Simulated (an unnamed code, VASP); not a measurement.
## Cross-check of CdS between VASP and the unnamed code

Wanted: the spread between two codes on one cell, functional and k mesh. The cell is generated by rule, not measured, and may not be a known phase. The structure shown is the end of the unnamed-code relaxation below.

Method: plane waves, with VASP 6.6.1 beside it; PBE, in the unnamed code.

## 1. The starting structure

It takes space group R3m (No. 160, trigonal). The conventional cell has a = 4.200 Å, b = 4.200 Å, c = 10.246 Å, α = 90.00°, β = 90.00°, γ = 120.00°. Nearest to Cd lie 4 S at 2.57 Å. Nearest to S lie 4 Cd at 2.57 Å. Farther neighbours and most contacts between anions are not listed.

As a file:

```cif
data_structure
_symmetry_space_group_name_H-M 'R3m:H'
_symmetry_Int_Tables_number 160
_cell_length_a 4.2000
_cell_length_b 4.2000
_cell_length_c 10.2457
_cell_angle_alpha 90.000
_cell_angle_beta 90.000
_cell_angle_gamma 120.000
_cell_volume 156.52
loop_
_atom_site_label
_atom_site_type_symbol
_atom_site_symmetry_multiplicity
_atom_site_Wyckoff_symbol
_atom_site_fract_x
_atom_site_fract_y
_atom_site_fract_z
_atom_site_occupancy
Cd1 Cd 3 a 0.33333 0.66667 0.66692 1
S1 S 3 a 0.33333 0.66667 0.41641 1
```

## 2. The unnamed code: relaxation, PBE

The unnamed code runs on its default PAW (the set named soft_2) files.

This run makes the geometry at which the two programs are then compared.

Contents of input.yaml:

```yaml
crystal:
  lattice:
    - [4.2, 0.0, 0.0]
    - [-2.1, 3.6373066959, 0.0]
    - [0.0, 0.0, 10.288749211]
  atoms:
    - { symbol: Cd, position: [0.0, 0.0, 0.0] }
    - { symbol: S, position: [0.0, 0.0, 0.25] }
    - { symbol: Cd, position: [0.3333333333, 0.6666666667, 0.3333333333] }
    - { symbol: S, position: [0.3333333333, 0.6666666667, 0.5833333333] }
    - { symbol: Cd, position: [0.6666666667, 0.3333333333, 0.6666666667] }
    - { symbol: S, position: [0.6666666667, 0.3333333333, 0.9166666667] }
kpoints:
  mp_grid: { grid: [6, 6, 4] }
scf:
  occupations: { method: fixed }
  max_iter: 120
hamiltonian:
  xc: pbe
output: {}
relax:
  f_tol: 0.01
  max_steps: 40
  cell: { fix: [a, b, angles] }
```

Launch:

```console
$ dft run input.yaml --threads 4 --pin off --max-ram 10240MiB --backend cpu --events-out ev --progress --plain --runs-dir out
```

Numbers of over 12 decimals in the logs are rounded to 6 here.

Log:

```text
Engine: dft, aarch64-unknown-linux-gnu
Pseudopotentials: kind: paw
Pseudopotential: Cd, paw, valence charge 20, recommended cutoff 420 eV (normal), Cd.paw
Pseudopotential: S, paw, valence charge 6, recommended cutoff 420 eV (normal), S.paw
Functional definition: PBE
  parameter kappa = 0.804
  parameter beta = 0.066725
  exchange = pbe_x(kappa = kappa, mu = beta*pi^2/3)
  correlation = pbe_c(beta = beta)
Crystal: 6 atoms, lattice volume = 157.178 Å³
Basis set: ecut = 420 eV, 2981 PW (Γ), exchange–correlation on 60×60×144 points (8 copies of the dense FFT grid, shifted against one another)
Bands: 47, of which v1, the nominal top of the filled ones, is band 39 counted from 1 (38 counted from 0)
Symmetry: 18 space group operations
Space group: R3m (ITA 160), of the structure as read, at distance tolerance 5.4e-5 Å
k-points: 24 of 144 (time reversal used)
Non-local potential: Cd, projectors of the file, l = 0: 3, l = 1: 2, l = 2: 2, l = 3: 1
Non-local potential: S, projectors of the file, l = 0: 2, l = 1: 2, l = 2: 2
PAW form: soft (Blöchl's): semilocal exchange-correlation on the pseudo side does not see the compensation charge
PAW one-centre angular grid: Cd, 590 points (default); XC on 64 Gauss nodes
PAW one-centre angular grid: S, 110 points (default); XC on 64 Gauss nodes
Initial density: superposition of atomic densities (neutral atoms: chi_scale 0, normalization atom), corrected by the library's trained network
Initial wavefunctions: pseudopotential atomic-orbital guess
Functional: x = pbe(κ = 0.804, μ = 0.219515), c = pbe(β = 0.066725)
SCF iter   1: F=—  HF=-27473.479541 eV  |F-HF|=—  |Δ(HF+E_count)|=         —  Δρ=5.85e-4  dr2=8.75e-4  ethr=1.77e-3  ⟨swp⟩=5.0  Hψ=3496  notcnv=0  defer=129
preconditioner: auto → Resta (q_TF=auto, 2.428 Å⁻¹)  ε∞=4.7  [insulator: Δε(μ)=1.019 eV  Ē_g=11.241 eV  n_scr=36 (ndim 8)  ℏωp=21.8 eV  f_vac=0.147  ε∞_Penn≈4.7]
SCF iter   2: F=—  HF=-27473.481486 eV  |F-HF|=—  |Δ(HF+E_count)|=   1.94e-3  Δρ=2.97e-4  dr2=1.97e-4  ethr=1.12e-6  ⟨swp⟩=2.7  Hψ=2504  notcnv=0  defer=137
SCF iter   3: F=—  HF=-27473.481569 eV  |F-HF|=—  |Δ(HF+E_count)|=   8.27e-5  Δρ=9.93e-5  dr2=1.20e-5  ethr=2.52e-7  ⟨swp⟩=2.0  Hψ=1742  notcnv=0  defer=106
automatic band count: iteration 3 solves 46 bands in place of 47: the levels show a gap, and the empty bands left out lie too high to hold charge; the band table lists the bands solved (type scf.n_extra_bands for more)
SCF iter   4: F=—  HF=-27473.481661 eV  |F-HF|=—  |Δ(HF+E_count)|=   9.24e-5  Δρ=4.74e-5  dr2=3.63e-6  ethr=1.54e-8  ⟨swp⟩=2.2  Hψ=1590  notcnv=0  defer=55
SCF iter   5: F=—  HF=-27473.481670 eV  |F-HF|=—  |Δ(HF+E_count)|=   8.90e-6  Δρ=1.27e-5  dr2=3.99e-7  ethr=4.65e-9  ⟨swp⟩=2.0  Hψ=1712  notcnv=0  defer=75
SCF iter   6: F=-27473.481671 eV  HF=-27473.481671 eV  |F-HF|=8.00e-8  |Δ(HF+E_count)|=   4.93e-7  Δρ=4.40e-6  dr2=4.69e-8  ethr=1.28e-10  ⟨swp⟩=4.0  Hψ=3722  notcnv=0
SCF 1 converged in 6 iterations: F = -27473.481671 eV  dr2 = 4.69e-8
  greatest PAW one-centre occupation: 1.000 electrons in one spin orbital (limit 2), on the Cd atom at site 4 (counted from 0), in its partial waves of l = 0
relax step   1: F+E_penalty+E_count = -27473.48167068 eV  Δ(F+E_penalty+E_count) = +0.000e0 eV  max|allowed force component| = 1.350e-3 eV/Å  Δτ_max = 0.0000 Å  P = -0.349 GPa  Ω = 157.178 Å³  fix = [a, b, alpha, beta, gamma]  reactions: a -0.340, b -0.340 GPa  (6 SCF iters, dr2 threshold 1.00e-7 eV, accepted)
[...]
relax step   2: F+E_penalty+E_count = -27473.48254699 eV  Δ(F+E_penalty+E_count) = -8.763e-4 eV  max|allowed force component| = 1.657e-3 eV/Å  Δτ_max = 0.0026 Å  P = -0.129 GPa  Ω = 156.520 Å³  energy of the carried Pulay correction = +1.426e-4 eV  fix = [a, b, alpha, beta, gamma]  reactions: a -0.199, b -0.199 GPa  (4 SCF iters, dr2 threshold 3.34e-7 eV, accepted)
[...]
relax step   3: F+E_penalty+E_count = -27473.48241220 eV  Δ(F+E_penalty+E_count) = +1.348e-4 eV  max|allowed force component| = 1.719e-3 eV/Å  Δτ_max = 0.0000 Å  P = -0.129 GPa  Ω = 156.520 Å³  fix = [a, b, alpha, beta, gamma]  reactions: a -0.199, b -0.199 GPa  stress off target by 1.07e-2 GPa on what of the cell is left free  SCF on the basis re-selected at this cell (its energy is not comparable with the rows above)  (5 SCF iters)
basis re-selected at this cell: Δ(F+E_penalty+E_count) = +1.348e-4 eV, ΔP = -0.000 GPa vs the last step (what re-selecting the basis moved, of the pressure what is left beyond the Pulay correction that the steps carried, after the strain that the cell walked since its last selection, with what the two solves' SCF thresholds leave and, on support functions, any second-order correction that the steps lacked; it is no m [...]
SCF converged after 5 iterations
Free energy (F): -27473.482412 eV
Harris-Foulkes:  -27473.482412 eV  (|F-HF|=4.37e-11)
Internal energy: -27473.482412 eV  (E = F + TS)
E sigma→0 (E₀):  -27473.482412 eV
Fermi energy:    6.230190 eV
--- Per-component energies (eV) ---
  E_band       = -1564.147728
  E_kinetic    = 1832.354856
  E_local      = -12259.766239  (includes V_loc(G=0)·N_el)
  E_nonlocal   = 186.602786
  E_hartree    = 5619.264849
  E_xc         = -820.100735
  E_vxc        = -925.164875  (∫ρ·V_xc dr)
  E_paw        = -14051.743220  (= ΣΔE_a)
  E_vpaw       = -1636.703959  (= ΣTr[D̂ρ^β])
  E_aug_tail   = 0.000046  (compensation charges beyond the density's cutoff)
  E_ewald      = -7980.094754
  E_smearing   = -0.000000  (= −TS)
  E_closure    = 0.000000  (closes the sum)
  Σ components = -27473.482412   (vs F -27473.482412, Δ=0.00e0)
--- Forces (eV/Å), atoms counted from 1 ---
  atom   1  Cd    -0.00000000     0.00000000    -0.00171926
  atom   2  S     -0.00000000    -0.00000000     0.00171928
  atom   3  Cd     0.00000000     0.00000000    -0.00171926
  atom   4  S     -0.00000000    -0.00000000     0.00171928
  atom   5  Cd     0.00000000     0.00000000    -0.00171926
  atom   6  S     -0.00000000    -0.00000000     0.00171928
  max |Σ_I F_I| component: 5.44e-8 eV/Å
--- Stress (GPa, compression-positive) ---
       -0.199286       0.000000      -0.000000
        0.000000      -0.199286      -0.000000
       -0.000000      -0.000000       0.010677
  P = ⅓ Tr σ = -0.1293 GPa (-1.293 kbar)
--- Relaxed structure (2 steps of the walk, 2 accepted, 1 SCFs on fresh bases) ---
  F+E_penalty+E_count = -27473.48241220 eV   max|allowed force component| = 1.719e-3 eV/Å   (the final SCF, on the basis selected at the relaxed cell)
  cell:  # Å, volume = 156.5201 Å³
    - [4.200000, 0, 0]
    - [-2.100000, 3.637307, 0]
    - [0, 0, 10.245684]
  atoms:
    - { symbol: Cd, position: [0, 0, -0.000251929] }
    - { symbol: S, position: [0, 0, 0.250252] }
    - { symbol: Cd, position: [0.333333, 0.666667, 0.333081] }
    - { symbol: S, position: [0.333333, 0.666667, 0.583585] }
    - { symbol: Cd, position: [0.666667, 0.333333, 0.666415] }
    - { symbol: S, position: [0.666667, 0.333333, 0.916919] }
```

It took 14 s on 4 threads of Arm Neoverse N1, shared host; peak memory 0.55 GiB.

The column dr2 measures how far the density is from self-consistency, as an energy; F and HF (Harris–Foulkes) agree once it is small.

## 3. VASP: single point, PBE

The same cell, functional and mesh now go to VASP, with its own data sets.

Lines of VASP's logs that name or quote its potential files are left out.

Contents of INCAR:

```
SYSTEM = CdS
ALGO = Normal
EDIFF = 1E-6
ENCUT = 520
GGA = PE
ISIF = 2
ISMEAR = 0
LASPH = .True.
LCHARG = .False.
LREAL = .False.
LWAVE = .False.
NBANDS = 36
NELM = 80
PREC = Accurate
SIGMA = 0.01
```

Contents of POSCAR:

```
CdS
1.0
    4.2000000000      0.0000000000      0.0000000000
   -2.1000000000      3.6373066959      0.0000000000
    0.0000000000      0.0000000000     10.2456835629
Cd S
3 3
Direct
    0.0000000000      0.0000000000     -0.0002519286
    0.3333333333      0.6666666667      0.3330814047
    0.6666666667      0.3333333333      0.6664147381
    0.0000000000      0.0000000000      0.2502519286
    0.3333333333      0.6666666667      0.5835852619
    0.6666666667      0.3333333333      0.9169185953
```

Contents of KPOINTS:

```
k-points
0
Gamma
  6 6 4
  0 0 0
```

Potentials, in the order of the species: Cd and S (PBE family, release 64).

Launch:

```console
$ mpirun -np 1 vasp_std > vasp.out
```

Log:

```text
[banner, memory and clock lines left out]
POSCAR found type information on POSCAR CdS
 POSCAR found :  2 types and       6 ions
 LDA part: xc-table for (Slater+PW92), standard interpolation
 POSCAR, INCAR and KPOINTS ok, starting setup
 FFT: planning ... GRIDC
 FFT: planning ... GRID_SOFT
 FFT: planning ... GRID
 WAVECAR not read
 entering main loop
N       E                     dE             d eps       ncg     rms          rms(c)
DAV:   1     0.383651796371E+03    0.38365E+03   -0.26429E+04  1728   0.137E+03
DAV:   2     0.423626873074E+01   -0.37942E+03   -0.36747E+03  1888   0.343E+02
DAV:   3    -0.197917245969E+02   -0.24028E+02   -0.23885E+02  2040   0.841E+01
DAV:   4    -0.200968498856E+02   -0.30513E+00   -0.30478E+00  2020   0.922E+00
DAV:   5    -0.201017760160E+02   -0.49261E-02   -0.49256E-02  2032   0.117E+00    0.126E+01
DAV:   6    -0.184672401340E+02    0.16345E+01   -0.33242E+00  2208   0.149E+01    0.101E+01
DAV:   7    -0.184499035488E+02    0.17337E-01   -0.12121E+00  1924   0.493E+00    0.439E+00
DAV:   8    -0.184406954124E+02    0.92081E-02   -0.16380E-01  1952   0.323E+00    0.668E-01
DAV:   9    -0.184388285074E+02    0.18669E-02   -0.27282E-02  2032   0.168E+00    0.201E-01
DAV:  10    -0.184390194588E+02   -0.19095E-03   -0.19894E-03  1900   0.412E-01    0.138E-01
DAV:  11    -0.184392704692E+02   -0.25101E-03   -0.47720E-04  1904   0.122E-01    0.811E-02
DAV:  12    -0.184393135618E+02   -0.43093E-04   -0.24174E-04  1856   0.883E-02    0.233E-02
DAV:  13    -0.184393168703E+02   -0.33085E-05   -0.19159E-05  2112   0.247E-02    0.957E-03
DAV:  14    -0.184393188203E+02   -0.19500E-05   -0.24594E-06  1480   0.695E-03    0.542E-03
DAV:  15    -0.184393186505E+02    0.16977E-06   -0.17255E-07  1372   0.236E-03
   1 F= -.18439319E+02 E0= -.18439319E+02  d E =-.148262E-12
```

From OUTCAR (step 3):

```text
 ion  position               nearest neighbor table
   1  0.000  0.000  1.000-   4 2.57   6 2.57   6 2.57   6 2.57
   2  0.333  0.667  0.333-   5 2.57   4 2.57   4 2.57   4 2.57
   3  0.667  0.333  0.666-   6 2.57   5 2.57   5 2.57   5 2.57
   4  0.000  0.000  0.250-   1 2.57   2 2.57   2 2.57   2 2.57
   5  0.333  0.667  0.584-   2 2.57   3 2.57   3 2.57   3 2.57
   6  0.667  0.333  0.917-   3 2.57   1 2.57   1 2.57   1 2.57

   3 primitive cells build up your supercell.

   3 primitive cells build up your supercell.

----------------------------------------------------------------------------------------

  volume of cell :      52.1734

  direct lattice vectors                    reciprocal lattice vectors
     2.100000000  1.212435566 -3.415227855     0.238095238  0.137464350 -0.097602077
     0.000000000 -2.424871131 -3.415227854     0.000000000 -0.274928700 -0.097602077
    -2.100000000  1.212435565 -3.415227854    -0.238095238  0.137464350 -0.097602077

 Following reciprocal coordinates:
            Coordinates               Weight
  0.000000  0.000000  0.000000      1.000000
  0.166667 -0.000000  0.000000      6.000000
  0.333333 -0.000000  0.000000      6.000000
  0.500000 -0.000000  0.000000      3.000000
  0.166667  0.166667  0.000000      6.000000
  0.333333  0.166667  0.000000     12.000000
  0.333333  0.333333  0.000000      2.000000
  0.000000  0.000000  0.250000      2.000000
  0.166667 -0.000000  0.250000      6.000000
  0.000000  0.166667  0.250000      6.000000
[...]
6      -6.5847      2.00000
      7      -6.5740      2.00000
      8      -6.5357      2.00000
      9      -6.5340      2.00000
     10      -6.5099      2.00000
     11      -6.4878      2.00000
     12      -6.2706      2.00000
     13      -6.2626      2.00000
     14      -6.2555      2.00000
     15      -6.2314      2.00000
     16      -6.2250      2.00000
     17      -6.2198      2.00000
     18      -5.8437      2.00000
     19      -3.0346      2.00000
     20      -1.0981      2.00000
     21      -0.8904      2.00000
     22      -0.5926      2.00000
     23      -0.0195      2.00000
     24       0.1971      2.00000
     25       0.2601      2.00000
     26       0.2840      2.00000
     27       0.6803      2.00000
     28       3.6905      0.00000
     29       3.8675      0.00000
     30       4.6777      0.00000
     31       6.2282      0.00000
     32       6.8994      0.00000
     33       6.9584      0.00000
     34       7.8686      0.00000
     35       7.9271      0.00000
     36       8.3356      0.00000

 k-point    20 :       0.3333   -0.0000    0.5000
  band No.  band energies     occupation
      1     -10.8671      2.00000
      2     -10.8370      2.00000
      3     -10.6965      2.00000
      4      -6.5709      2.00000
      5      -6.5660      2.00000
      6      -6.4937      2.00000
      7      -6.4901      2.00000
      8      -6.4731      2.00000
      9      -6.4351      2.00000
     10      -6.4223      2.00000
     11      -6.3125      2.00000
     12      -6.2412      2.00000
     13      -6.2386      2.00000
     14      -6.2160      2.00000
     15      -6.1997      2.00000
     16      -6.1868      2.00000
     17      -6.1633      2.00000
     18      -5.7432      2.00000
     19      -2.7995      2.00000
     20      -2.4799      2.00000
     21      -1.8801      2.00000
     22      -1.4186      2.00000
     23      -0.4261      2.00000
     24      -0.3217      2.00000
     25      -0.3064      2.00000
     26       0.1777      2.00000
     27       0.3738      2.00000
     28       3.9311      0.00000
     29       4.7342      0.00000
     30       5.1613      0.00000
     31       5.4660      0.00000
     32       6.3969      0.00000
     33       7.5507      0.00000
     34       7.9597      0.00000
     35       7.9757      0.00000
     36       8.9110      0.00000

 k-point    21 :       0.5000   -0.0000    0.5000
  band No.  band energies     occupation
      1     -10.7970      2.00000
      2     -10.7094      2.00000
      3     -10.7094      2.00000
      4      -6.5583      2.00000
      5      -6.5582      2.00000
      6      -6.4767      2.00000
      7      -6.4767      2.00000
      8      -6.4065      2.00000
      9      -6.4065      2.00000
     10      -6.3611      2.00000
     11      -6.3611      2.00000
     12      -6.2176      2.00000
     13      -6.2160      2.00000
     14      -6.1930      2.00000
     15      -6.1930      2.00000
     16      -5.9134      2.00000
     17      -5.8644      2.00000
     18      -5.8644      2.00000
     19      -3.2116      2.00000
     20      -2.6827      2.00000
     21      -2.6827      2.00000
     22      -1.0280      2.00000
     23      -1.0280      2.00000
     24      -0.5841      2.00000
     25      -0.5841      2.00000
     26       0.2121      2.00000
     27       0.2266      2.00000
     28       3.8402      0.00000
     29       4.9625      0.00000
     30       4.9625      0.00000
     31       5.7438      0.00000
     32       5.7438      0.00000
     33       7.9060      0.00000
     34       7.9122      0.00000
     35       8.2150      0.00000
     36       9.0391      0.00000

 k-point    22 :       0.1667    0.1667    0.5000
  band No.  band energies     occupation
      1     -10.8926      2.00000
      2     -10.8926      2.00000
      3     -10.7084      2.00000
      4      -6.5597      2.00000
      5      -6.5597      2.00000
      6      -6.5326      2.00000
      7      -6.5326      2.00000
      8      -6.4941      2.00000
      9      -6.4566      2.00000
     10      -6.3822      2.00000
     11      -6.3822      2.00000
     12      -6.2827      2.00000
     13      -6.2318      2.00000
     14      -6.2213      2.00000
     15      -6.2213      2.00000
     16      -6.2135      2.00000
     17      -6.2135      2.00000
     18      -5.7559      2.00000
     19      -2.8219      2.00000
     20      -1.8315      2.00000
     21      -1.8315      2.00000
     22      -1.2171      2.00000
     23      -0.5214      2.00000
     24      -0.0240      2.00000
     25      -0.0240      2.00000
     26       0.0379      2.00000
     27       0.0379      2.00000
     28       4.4334      0.00000
     29       4.4334      0.00000
     30       5.6184      0.00000
     31       6.2874      0.00000
     32       6.2874      0.00000
     33       6.5153      0.00000
     34       7.8869      0.00000
     35       8.1213      0.00000
     36       8.1213      0.00000

------------------------ aborting loop because EDIFF is reached ----------------------------------------

  FORCE on cell =-STRESS in cart. coord.  units (eV):
  Direction    XX          YY          ZZ          XY          YZ          ZX
  --------------------------------------------------------------------------------------
  augment    44.81950    44.81954    44.79505     0.00003    -0.00000     0.00000
  -------------------------------------------------------------------------------------
  Total        0.0894855      0.0894855      0.2961723      0.0000000      0.0000000      0.0000000
  in kB        0.9159955      0.9159955      3.0316901      0.0000000      0.0000000      0.0000000
  external PRESSURE =       1.6212270 kB  Pullay stress =       0.0000000 kB

 VOLUME and BASIS-vectors are now :
 -----------------------------------------------------------------------------
  energy-cutoff  :      520.00
  volume of cell :      156.52
      direct lattice vectors                 reciprocal lattice vectors
     4.200000000  0.000000000  0.000000000     0.238095238  0.137464350  0.000000000
    -2.100000000  3.637306696  0.000000000     0.000000000  0.274928700  0.000000000
     0.000000000  0.000000000 10.245683563     0.000000000  0.000000000  0.097602077

 POSITION                                       TOTAL-FORCE (eV/Angst)
 -----------------------------------------------------------------------------------
      0.00000      0.00000     10.24310         0.000000     -0.000000     -0.002144
     -0.00000      2.42487      3.41265        -0.000000      0.000000     -0.002144
      2.10000      1.21244      6.82787        -0.000000      0.000000     -0.002144
      0.00000      0.00000      2.56400         0.000000     -0.000000      0.002144
     -0.00000      2.42487      5.97923         0.000000     -0.000000      0.002144
      2.10000      1.21244      9.39446         0.000000     -0.000000      0.002144
 -----------------------------------------------------------------------------------
    total drift:                                0.000001     -0.000001      0.000073

  FREE ENERGIE OF THE ION-ELECTRON SYSTEM (eV)
  ---------------------------------------------------
  free  energy   TOTEN  =       -18.4393186505 eV

  energy  without entropy=      -18.4393186505  energy(sigma->0) =      -18.43931865

[... 2 further parts left out ...]
```

The run ends at a pressure of 0.16 GPa, with forces up to 0.0021 eV/Å.

## 4. Comparison

Known differences besides the potentials themselves: fixed occupations in the unnamed code, narrow Gaussian smearing in VASP; the data sets hold 78 valence electrons in the unnamed code (on its default PAW (the set named soft_2) files) and 54 in VASP; the cutoff is 420 eV in the unnamed code and 520 eV in VASP; the unnamed code's pressure holds a Pulay correction, VASP's none. Total energies have different zeros and are not compared.

The two programs side by side:

```csv
quantity,unnamed code,VASP,difference
pressure (GPa),-0.13,0.16,-0.29
gap on the k mesh (eV),1.026,1.028,-0.002
```

A gap on the mesh is an upper bound, since the band edges may lie between its points.

## 5. Results

```json
{
 "difference in gap on the k mesh (single point, PBE)": "-0.0019 eV"
}
```

The difference in gap on the k mesh is -0.0019 eV (single point, PBE), within the 0.08 eV picked in this series as the mark of a large difference. The data sets hold unlike numbers of valence electrons (78 in the unnamed code and 54 in VASP), so part of the differences may come from the potentials. 1 further pair of this series is not shown here. How closely two codes agree says nothing of how well the functional describes the real material.

[Lines on the potential files, build, host, timing and source positions are cut from VASP's logs without a mark.]

[Logs are printed without paths, hosts, clocks, repeated set-up lines and the standing remarks that a program may print on its own settings, such as how far it seeks lower states.]

[Hosts, paths, dates, database ids (printed as entryN), source tags and the programs' standing remarks are cut or masked in the printed files.]

[VASP runs that did not converge can be left out without a line of their own.]
